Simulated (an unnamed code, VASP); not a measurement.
Hf3NbO: VASP beside the unnamed code

```xyz
5
Lattice="4.3350 0.0000 0.0000 0.0000 4.3350 0.0000 0.0000 0.0000 4.3350" Properties=species:S:1:pos:R:3 pbc="T T T"
Hf    0.0000    2.1675    2.1675
Hf    2.1675    0.0000    2.1675
Hf    2.1675    2.1675    0.0000
Nb    2.1675    2.1675    2.1675
O     0.0000    0.0000    0.0000
```

Change from the starting cell: species swapped into the ZnAgF3 type (Pm-3m, No. 221).

Alike in both runs: task relaxation of cell and atoms; functional PBE; k mesh 4 × 4 × 4; occupations gaussian, width 0.1 eV; no spin polarisation.

|  | VASP | unnamed code |
| --- | --- | --- |
| version | VASP 6.6.1 | unnamed code |
| potentials or method | VASP PAW PBE potentials, release 64 (Hf_pv, Nb_sv, O) | scalar-relativistic, plane waves, PAW |
| plane-wave cutoff (eV) | 600 | 420 |
| valence electrons in the cell | 49 | 97 |

```csv
,VASP,unnamed code,unnamed code less VASP
"gap on the k mesh at the Fermi level, each at its own relaxed structure (eV)",none,none,-
relaxed volume (Å³/atom),25.06,25.35,+0.296
relaxed cell length with the largest relative difference (Å),5.004,5.023,+0.0197
energy change over the relaxation (meV/atom),-1363,-1402,-39.4
```

A gap of «none» marks a metal or a gap that the smearing closes. The two sets of potentials don't hold the same shells in valence.

Caveats: the k mesh is coarse (spacing up to 0.36 Å⁻¹), so the values aren't converged; the volume moved by over 15 % (VASP); an odd number of electrons without spin polarisation forces a metal; a magnetic or distorted state may lie lower. Spin-orbit coupling is left out, which matters for the levels of Hf.

Run times:

- unnamed code: 50 s of wall time on 1 thread of an Intel Xeon at 2.7 GHz, started by `dft run input.yaml --threads 1 --pin off --max-ram 2560MiB --backend cpu --events-out ev --progress --plain --runs-dir out`.

Each run was timed once on a shared host, so it is rough. The unnamed code's time covers its whole relaxation, of 9 steps. The unnamed code was a development build.
